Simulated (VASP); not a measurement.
These are LDA (Ceperley-Alder, Perdew-Zunger), VASP's LDA PAW potentials (set 64) (plane waves; VASP) values and carry that method's errors.

A VASP calculation is set up with these files.

**KPOINTS**
```
Automatic mesh
0
Gamma
14 14 14
0 0 0
```

### POSCAR
```
Al
1.0
  0.0000000000   2.0291746166   2.0291746166
  2.0291746166   0.0000000000   2.0291746166
  2.0291746166   2.0291746166   0.0000000000
Al
1
Cartesian
  0.0000000000   0.0000000000   0.0000000000
```

INCAR:
```
SYSTEM = Al
PREC = Accurate; ENCUT = 400; LREAL = .FALSE.
LASPH = .TRUE.
EDIFF = 1E-8; NELM = 100; ALGO = Normal
ISMEAR = 1; SIGMA = 0.1
IBRION = 1; NSW = 30; ISIF = 2
EDIFFG = -0.001
LWAVE = .FALSE.; LCHARG = .FALSE.
```

POTCAR, in this order: Al (LDA.64 set). Program: vasp_std.

The run wrote:

### OUTCAR
```
 ion  position               nearest neighbor table
   1  0.000  0.000  0.000-
  LATTYP: Found a face centered cubic cell.
 ALAT       =     4.0583492332
 Subroutine PRICEL returns:
 Original cell was already a primitive cell.
 Subroutine GETGRP returns: Found 48 space group operations
The static configuration has the point symmetry O_h .
The dynamic configuration has the point symmetry O_h .
 Subroutine INISYM returns: Found 48 space group operations
 Subroutine IBZKPT returns following result:
 Found    104 irreducible k-points:

 Following reciprocal coordinates:
            Coordinates               Weight
  0.000000  0.000000  0.000000      1.000000
  0.071429  0.000000  0.000000      8.000000
  0.142857  0.000000  0.000000      8.000000
  0.214286  0.000000  0.000000      8.000000
  0.285714  0.000000  0.000000      8.000000
  0.357143  0.000000  0.000000      8.000000
  0.428571  0.000000  0.000000      8.000000
  0.500000  0.000000  0.000000      4.000000
  0.071429  0.071429  0.000000      6.000000
  0.142857  0.071429  0.000000     24.000000
  0.214286  0.071429  0.000000     24.000000
  0.285714  0.071429  0.000000     24.000000
  0.357143  0.071429  0.000000     24.000000
  0.428571  0.071429  0.000000     24.000000
  0.500000  0.071429  0.000000     24.000000
 -0.428571  0.071429  0.000000     24.000000
 -0.357143  0.071429  0.000000     24.000000
 -0.285714  0.071429  0.000000     24.000000
 -0.214286  0.071429  0.000000     24.000000
 -0.142857  0.071429  0.000000     24.000000
 -0.071429  0.071429  0.000000     12.000000
  0.142857  0.142857  0.000000      6.000000
  0.214286  0.142857  0.000000     24.000000
  0.285714  0.142857  0.000000     24.000000
  0.357143  0.142857  0.000000     24.000000
...
```

### OSZICAR
```
       N       E                     dE             d eps       ncg     rms          rms(c)
DAV:   1    -0.249970574249E+01   -0.24997E+01   -0.75518E+02  1210   0.257E+02
DAV:   2    -0.418462178176E+01   -0.16849E+01   -0.16032E+01  1345   0.273E+01
DAV:   3    -0.419992200043E+01   -0.15300E-01   -0.15303E-01  1345   0.284E+00
DAV:   4    -0.419995050382E+01   -0.28503E-04   -0.28504E-04  1465   0.134E-01
DAV:   5    -0.419995059903E+01   -0.95215E-07   -0.95486E-07  1355   0.589E-03    0.134E+00
DAV:   6    -0.418217800585E+01    0.17773E-01   -0.28548E-03  1245   0.335E-01    0.758E-01
DAV:   7    -0.417075830283E+01    0.11420E-01   -0.70988E-03  1230   0.518E-01    0.158E-01
DAV:   8    -0.417073548378E+01    0.22819E-04   -0.32257E-05  1365   0.584E-02    0.125E-02
DAV:   9    -0.417073524924E+01    0.23453E-06   -0.28883E-07  1395   0.354E-03    0.130E-03
DAV:  10    -0.417073522662E+01    0.22622E-07   -0.41972E-09  1325   0.609E-04    0.472E-04
DAV:  11    -0.417073522803E+01   -0.14083E-08   -0.27761E-10   760   0.164E-04
   1 F= -.41707352E+01 E0= -.41707651E+01  d E =-.417074E+01
```

**OUTCAR**
```
------------------------ aborting loop because EDIFF is reached ----------------------------------------
  FORCE on cell =-STRESS in cart. coord.  units (eV):
  Direction    XX          YY          ZZ          XY          YZ          ZX
  --------------------------------------------------------------------------------------
  Total       -0.4557690     -0.4557690     -0.4557690     -0.0000000     -0.0000000     -0.0000000
  in kB      -43.6985559    -43.6985559    -43.6985559     -0.0000000     -0.0000000     -0.0000000
  external PRESSURE =     -43.6985559 kB  Pullay stress =       0.0000000 kB
  volume of cell :       16.71
      direct lattice vectors                 reciprocal lattice vectors
     0.000000000  2.029174617  2.029174617    -0.246405605  0.246405605  0.246405605
     2.029174617  0.000000000  2.029174617     0.246405605 -0.246405605  0.246405605
     2.029174617  2.029174617  0.000000000     0.246405605  0.246405605 -0.246405605
 POSITION                                       TOTAL-FORCE (eV/Angst)
 -----------------------------------------------------------------------------------
      0.00000      0.00000      0.00000         0.000000      0.000000     -0.000000
 -----------------------------------------------------------------------------------
    total drift:                               -0.000000     -0.000000      0.000000
  FREE ENERGIE OF THE ION-ELECTRON SYSTEM (eV)
  ---------------------------------------------------
  free  energy   TOTEN  =        -4.1707352280 eV

  energy  without entropy=       -4.1708248638  energy(sigma->0) =       -4.17076511

 reached required accuracy - stopping structural energy minimisation
```
(Selected blocks of OUTCAR.)

The compound is Al in the fcc structure. This cell is one point of a volume scan, at 1.06 of the reference volume.
